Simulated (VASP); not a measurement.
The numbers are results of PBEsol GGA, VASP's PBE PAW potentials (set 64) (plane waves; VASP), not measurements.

The input files of a VASP run:

POSCAR:
```
Be2C
2.1174860
  0.0000000000   1.0000000000   1.0000000000
  1.0000000000   0.0000000000   1.0000000000
  1.0000000000   1.0000000000   0.0000000000
Be C
2 1
direct
  0.2500000000   0.2500000000   0.2500000000
  0.7500000000   0.7500000000   0.7500000000
  0.0000000000   0.0000000000   0.0000000000
```

### INCAR
```
ALGO = Normal
EDIFF = 1E-6
ENCUT = 400
GGA = PS
ISIF = 2
ISMEAR = -1
LASPH = .TRUE.
LCHARG = .FALSE.
LREAL = .FALSE.
LWAVE = .FALSE.
NELM = 100
PREC = Accurate
SIGMA = 0.02
SYSTEM = Be2C
```

### KPOINTS
```
Automatic
0
G
 7 7 7
```

POTCAR, in this order: Be C (PBE.64 set). Program: vasp_std.

Output of the run:

**OUTCAR**
```
 ion  position               nearest neighbor table
   1  0.250  0.250  0.250-   3 1.83   3 1.83   3 1.83   3 1.83   2 2.12   2 2.12   2 2.12   2 2.12
                             2 2.12   2 2.12
   2  0.750  0.750  0.750-   3 1.83   3 1.83   3 1.83   3 1.83   1 2.12   1 2.12   1 2.12   1 2.12
                             1 2.12   1 2.12
   3  0.000  0.000  0.000-   1 1.83   2 1.83   2 1.83   2 1.83   2 1.83   1 1.83   1 1.83   1 1.83
  LATTYP: Found a face centered cubic cell.
 ALAT       =     4.2349720000
 Subroutine PRICEL returns:
 Original cell was already a primitive cell.
 Subroutine GETGRP returns: Found 48 space group operations
The static configuration has the point symmetry O_h .
The dynamic configuration has the point symmetry O_h .
 Subroutine INISYM returns: Found 48 space group operations
 Subroutine IBZKPT returns following result:
 Found     20 irreducible k-points:

 Following reciprocal coordinates:
            Coordinates               Weight
  0.000000  0.000000  0.000000      1.000000
  0.142857  0.000000  0.000000      8.000000
  0.285714  0.000000  0.000000      8.000000
  0.428571  0.000000  0.000000      8.000000
  0.142857  0.142857  0.000000      6.000000
  0.285714  0.142857  0.000000     24.000000
  0.428571  0.142857  0.000000     24.000000
 -0.428571  0.142857  0.000000     24.000000
 -0.285714  0.142857  0.000000     24.000000
 -0.142857  0.142857  0.000000     12.000000
  0.285714  0.285714  0.000000      6.000000
  0.428571  0.285714  0.000000     24.000000
 -0.428571  0.285714  0.000000     24.000000
 -0.285714  0.285714  0.000000     12.000000
  0.428571  0.428571  0.000000      6.000000
 -0.428571  0.428571  0.000000     12.000000
  0.428571  0.285714  0.142857     24.000000
 -0.428571  0.285714  0.142857     48.000000
 -0.428571  0.428571  0.142857     24.000000
 -0.285714  0.428571  0.142857     24.000000
   k-points           NKPTS =     20   k-points in BZ     NKDIM =     20   number of bands    NBANDS=      8
   number of dos      NEDOS =    301   number of ions     NIONS =      3
   total plane-waves  NPLWV =   8000
   dimension x,y,z NGX =    20 NGY =   20 NGZ =   20
   dimension x,y,z NGXF=    40 NGYF=   40 NGZF=   40
   ions per type =               2   1
   PREC   = accura    normal or accurate (medium, high low for compatibility)
   ISTART =      0    job   : 0-new  1-cont  2-samecut
   ICHARG =      2    charge: 1-file 2-atom 10-const
   ISPIN  =      1    spin polarized calculation?
   LNONCOLLINEAR =      F non collinear calculations
   LSORBIT =      F    spin-orbit coupling
   INIWAV =      1    electr: 0-lowe 1-rand  2-diag
   ENCUT  =  400.0 eV  29.40 Ry    5.42 a.u.   4.88  4.88  4.88*2*pi/ulx,y,z
   NELM   =    100;   NELMIN=  2; NELMDL= -5     # of ELM steps
   EDIFF  = 0.1E-05   stopping-criterion for ELM
   LREAL  =      F    real-space projection
   NLSPLINE    = F    spline interpolate recip. space projectors
   LMAXMIX     =    2 max onsite mixed and CHGCAR
   VOSKOWN=      0    Vosko Wilk Nusair interpolation
   EDIFFG = 0.1E-04   stopping-criterion for IOM
   NSW    =      0    number of steps for IOM
   NBLOCK =      1;   KBLOCK =      1    inner block; outer block
   IBRION =     -1    ionic relax: 0-MD 1-quasi-New 2-CG
   NFREE  =      0    steps in history (QN), initial steepest desc. (CG)
   ISIF   =      2    stress and relaxation
   ISYM   =      2    0-nonsym 1-usesym 2-fastsym
   TEIN   =    0.0    initial temperature
   TEBEG  =    0.0;   TEEND  =   0.0 temperature during run
   SMASS  =  -3.00    Nose mass-parameter (am)
   PSTRESS=    0.0 pullay stress
   NELECT =       8.0000    total number of electrons
   EFERMI =   0.00;   METHOD = LEGACY
   ISMEAR =    -1;   SIGMA  =   0.02  broadening in eV -4-tet -1-fermi 0-gaus
   IALGO  =     38    algorithm
   LDIAG  =      T    sub-space diagonalisation (order eigenvalues)
...
```

File OSZICAR:
```
       N       E                     dE             d eps       ncg     rms          rms(c)
DAV:   1    -0.297770091658E+01   -0.29777E+01   -0.34151E+03   328   0.742E+02
DAV:   2    -0.192286159576E+02   -0.16251E+02   -0.15826E+02   496   0.113E+02
DAV:   3    -0.194742162247E+02   -0.24560E+00   -0.24560E+00   376   0.140E+01
DAV:   4    -0.194751370491E+02   -0.92082E-03   -0.92082E-03   496   0.890E-01
DAV:   5    -0.194751375229E+02   -0.47381E-06   -0.47379E-06   376   0.137E-02    0.546E+00
DAV:   6    -0.184494020391E+02    0.10257E+01   -0.38093E+00   328   0.111E+01    0.234E+00
DAV:   7    -0.183822788612E+02    0.67123E-01   -0.19434E-01   456   0.325E+00    0.131E+00
DAV:   8    -0.183691952481E+02    0.13084E-01   -0.10456E-02   336   0.125E+00    0.142E-01
DAV:   9    -0.183692041149E+02   -0.88667E-05   -0.63396E-05   472   0.785E-02    0.107E-01
DAV:  10    -0.183692205909E+02   -0.16476E-04   -0.65030E-05   344   0.591E-02    0.856E-03
DAV:  11    -0.183692183103E+02    0.22806E-05   -0.89647E-06   368   0.185E-02    0.264E-03
DAV:  12    -0.183692182430E+02    0.67254E-07   -0.88200E-07   168   0.716E-03
   1 F= -.18369218E+02 E0= -.18369218E+02  d E =-.136478E-11
```

OUTCAR:
```
------------------------ aborting loop because EDIFF is reached ----------------------------------------
  FORCE on cell =-STRESS in cart. coord.  units (eV):
  Direction    XX          YY          ZZ          XY          YZ          ZX
  --------------------------------------------------------------------------------------
  Total        1.3535059      1.3535059      1.3535059      0.0000000      0.0000000     -0.0000000
  in kB      114.2034142    114.2034142    114.2034142      0.0000000      0.0000000     -0.0000000
  external PRESSURE =     114.2034142 kB  Pullay stress =       0.0000000 kB
  volume of cell :       18.99
      direct lattice vectors                 reciprocal lattice vectors
     0.000000000  2.117486000  2.117486000    -0.236129070  0.236129070  0.236129070
     2.117486000  0.000000000  2.117486000     0.236129070 -0.236129070  0.236129070
     2.117486000  2.117486000  0.000000000     0.236129070  0.236129070 -0.236129070
  FREE ENERGIE OF THE ION-ELECTRON SYSTEM (eV)
  ---------------------------------------------------
  free  energy   TOTEN  =       -18.3692182430 eV

  energy  without entropy=      -18.3692182430  energy(sigma->0) =      -18.36921824
```
(Selected blocks of OUTCAR.)

At this cut-off the stress carries a Pulay error, which pulls relaxed volumes low.

The structure is a typed Be2C crystal (Fm-3m). The cell was not relaxed at this level. The run is one of a series of settings (GGA = PS, POTCAR Be C (PBE.64 set) against the base run), some of them coarse on purpose.
